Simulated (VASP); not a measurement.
Method: PBEsol GGA with spin-orbit coupling, VASP's PBE PAW potentials (set 64) (plane waves; VASP).

VASP input:

INCAR:
```
ALGO  =  Normal
EDIFF  =  1E-6
ENCUT  =  300
GGA  =  PS
GGA_COMPAT  =  .False.
ISIF  =  2
ISMEAR  =  -1
LASPH  =  .True.
LCHARG  =  .False.
LMAXMIX  =  6
LNONCOLLINEAR  =  .True.
LORBIT  =  11
LREAL  =  .False.
LSORBIT  =  .True.
LWAVE  =  .False.
MAGMOM  =  18*0.0
NELM  =  100
PREC  =  Accurate
SIGMA  =  0.1
SYSTEM  =  LaCu5
```

KPOINTS:
```
Automatic mesh
0
Gamma
6 6 7
0 0 0
```

POSCAR:
```
LaCu5
1
    5.1423070000     0.0000000000     0.0000000000
   -2.5711530000     4.4533690000     0.0000000000
    0.0000000000     0.0000000000     4.0845790000
La Cu
1 5
Direct
  0.0000000000   0.0000000000   0.0000000000
  0.0000000000   0.5000000000   0.5000000000
  0.5000000000   0.0000000000   0.5000000000
  0.5000000000   0.5000000000   0.5000000000
  0.3333330000   0.6666670000   0.0000000000
  0.6666670000   0.3333330000   0.0000000000
```

POTCAR, in this order: La Cu (PBE.64 set). Program: vasp_ncl.

Output

### OSZICAR
```
       N       E                     dE             d eps       ncg     rms          rms(c)
DAV:   1     0.558729645123E+03    0.55873E+03   -0.17419E+04  4368   0.190E+03
DAV:   2     0.841247482715E+02   -0.47460E+03   -0.46016E+03  4824   0.444E+02
DAV:   3    -0.185862036978E+02   -0.10271E+03   -0.94980E+02  5342   0.236E+02
DAV:   4    -0.350218523970E+02   -0.16436E+02   -0.15238E+02  8000   0.809E+01
DAV:   5    -0.378312337063E+02   -0.28094E+01   -0.26492E+01  7736   0.342E+01    0.348E+01
DAV:   6    -0.421276511143E+02   -0.42964E+01   -0.55539E+02  7204   0.430E+02    0.269E+01
DAV:   7    -0.327891296868E+02    0.93385E+01   -0.18561E+02  6216   0.206E+02    0.114E+01
DAV:   8    -0.313177852154E+02    0.14713E+01   -0.19126E+01  7360   0.557E+01    0.793E+00
DAV:   9    -0.313155219606E+02    0.22633E-02   -0.19771E+00  6952   0.154E+01    0.765E+00
DAV:  10    -0.292471618940E+02    0.20684E+01   -0.15635E+00  6472   0.165E+01    0.536E+00
DAV:  11    -0.280589491211E+02    0.11882E+01   -0.38782E+00  8058   0.184E+01    0.248E+00
DAV:  12    -0.280797911691E+02   -0.20842E-01   -0.11550E+00  8552   0.111E+01    0.130E+00
DAV:  13    -0.280734922487E+02    0.62989E-02   -0.21119E-01  7348   0.567E+00    0.108E+00
DAV:  14    -0.280663478954E+02    0.71444E-02   -0.89971E-02  7754   0.371E+00    0.763E-01
DAV:  15    -0.280621736342E+02    0.41743E-02   -0.32568E-02  6994   0.430E+00    0.326E-01
DAV:  16    -0.280631045591E+02   -0.93092E-03   -0.34812E-02  8142   0.260E+00    0.337E-01
DAV:  17    -0.280628885447E+02    0.21601E-03   -0.97030E-03  8082   0.180E+00    0.274E-01
DAV:  18    -0.280614288633E+02    0.14597E-02   -0.79711E-03  7802   0.104E+00    0.458E-02
DAV:  19    -0.280615096293E+02   -0.80766E-04   -0.13865E-03  7368   0.396E-01    0.290E-02
DAV:  20    -0.280615189489E+02   -0.93196E-05   -0.18614E-04  5864   0.268E-01    0.339E-02
DAV:  21    -0.280615349280E+02   -0.15979E-04   -0.74954E-05  6688   0.182E-01    0.219E-02
DAV:  22    -0.280615331949E+02    0.17331E-05   -0.91914E-05  7784   0.152E-01    0.140E-02
DAV:  23    -0.280615315825E+02    0.16124E-05   -0.21568E-05  7008   0.946E-02    0.660E-03
DAV:  24    -0.280615320704E+02   -0.48795E-06   -0.75134E-06  7488   0.324E-02
   1 F= -.28061532E+02 E0= -.28000099E+02  d E =-.122866E+00  mag=     0.0000     0.0000     0.0000
```

OUTCAR:
```
------------------------ aborting loop because EDIFF is reached ----------------------------------------
  FORCE on cell =-STRESS in cart. coord.  units (eV):
  Direction    XX          YY          ZZ          XY          YZ          ZX
  --------------------------------------------------------------------------------------
  Total       -2.6353300     -2.6353306     -3.0126377     -0.0000003      0.0000000      0.0000000
  in kB      -45.1389666    -45.1389768    -51.6016409     -0.0000051      0.0000000      0.0000000
  external PRESSURE =     -47.2931948 kB  Pullay stress =       0.0000000 kB
  volume of cell :       93.54
      direct lattice vectors                 reciprocal lattice vectors
     5.142307000  0.000000000  0.000000000     0.194465247  0.112274528  0.000000000
    -2.571153000  4.453369000  0.000000000     0.000000000  0.224549100  0.000000000
     0.000000000  0.000000000  4.084579000     0.000000000  0.000000000  0.244823273
 POSITION                                       TOTAL-FORCE (eV/Angst)
 -----------------------------------------------------------------------------------
      0.00000      0.00000      0.00000         0.000000      0.000000      0.000000
     -1.28558      2.22668      2.04229        -0.000000      0.000000      0.000000
      2.57115      0.00000      2.04229        -0.000000      0.000000      0.000000
      1.28558      2.22668      2.04229         0.000000      0.000000      0.000000
     -0.00000      2.96891      0.00000         0.000000      0.000000      0.000000
      2.57116      1.48445      0.00000        -0.000000     -0.000000      0.000000
 -----------------------------------------------------------------------------------
    total drift:                               -0.000000      0.000000      0.000000
  FREE ENERGIE OF THE ION-ELECTRON SYSTEM (eV)
  ---------------------------------------------------
  free  energy   TOTEN  =       -28.0615320704 eV

  energy  without entropy=      -27.9386663497  energy(sigma->0) =      -28.00009921

 total charge

# of ion       s       p       d       f       tot
--------------------------------------------------
    1        2.064   5.613   0.761   0.132   8.570
    2        0.480   0.362   9.140   0.000   9.982
    3        0.480   0.362   9.140   0.000   9.982
    4        0.480   0.362   9.140   0.000   9.982
    5        0.510   0.362   9.136   0.000  10.009
    6        0.510   0.362   9.136   0.000  10.009
--------------------------------------------------
tot          4.525   7.424  46.452   0.132  58.532

 magnetization (x)

# of ion       s       p       d       f       tot
--------------------------------------------------
    1       -0.000   0.000   0.000  -0.000  -0.000
    2        0.000  -0.000   0.000   0.000   0.000
    3        0.000   0.000  -0.000   0.000  -0.000
    4        0.000   0.000  -0.000   0.000   0.000
    5        0.000   0.000  -0.000   0.000  -0.000
    6       -0.000   0.000   0.000   0.000   0.000
--------------------------------------------------
tot         -0.000   0.000  -0.000  -0.000  -0.000

 magnetization (y)

# of ion       s       p       d       f       tot
--------------------------------------------------
    1       -0.000   0.000   0.000   0.000  -0.000
    2        0.000   0.000  -0.000   0.000  -0.000
    3       -0.000   0.000   0.000   0.000   0.000
    4        0.000  -0.000   0.000   0.000   0.000
    5        0.000   0.000   0.000   0.000   0.000
    6        0.000   0.000   0.000   0.000   0.000
--------------------------------------------------
tot         -0.000   0.000   0.000   0.000   0.000

 magnetization (z)

# of ion       s       p       d       f       tot
--------------------------------------------------
    1       -0.000   0.000   0.000   0.000  -0.000
    2        0.000   0.000  -0.000   0.000  -0.000
    3        0.000  -0.000   0.000   0.000   0.000
    4        0.000  -0.000   0.000   0.000  -0.000
    5        0.000   0.000   0.000   0.000   0.000
    6        0.000   0.000   0.000   0.000   0.000
--------------------------------------------------
tot         -0.000  -0.000  -0.000   0.000  -0.000

 Ion:    1  E_soc:     -0.6040310

 Ion:    2  E_soc:     -0.0131534

 Ion:    3  E_soc:     -0.0131534

 Ion:    4  E_soc:     -0.0131534

 Ion:    5  E_soc:     -0.0134941

 Ion:    6  E_soc:     -0.0134941
```
(Selected blocks of OUTCAR.)

At this cut-off the stress carries a Pulay error, which pulls relaxed volumes low.

The structure comes from a computed database's LaCu5 entry (P6/mmm); how it stands against other phases isn't given here. The cell was scaled from that entry's and not relaxed at this level, so the stress isn't that of the entry's own cell. The run is one of a series of settings (GGA_COMPAT = .FALSE., LNONCOLLINEAR = .TRUE., LSORBIT = .TRUE., MAGMOM = 0.0 0.0 0.0 0.0 0.0 0.0 0.0 0.0 0.0 0.0 0.0 0.0 0.0 0.0 0.0 0.0 0.0 0.0, program vasp_ncl against the base run), some of them coarse on purpose.
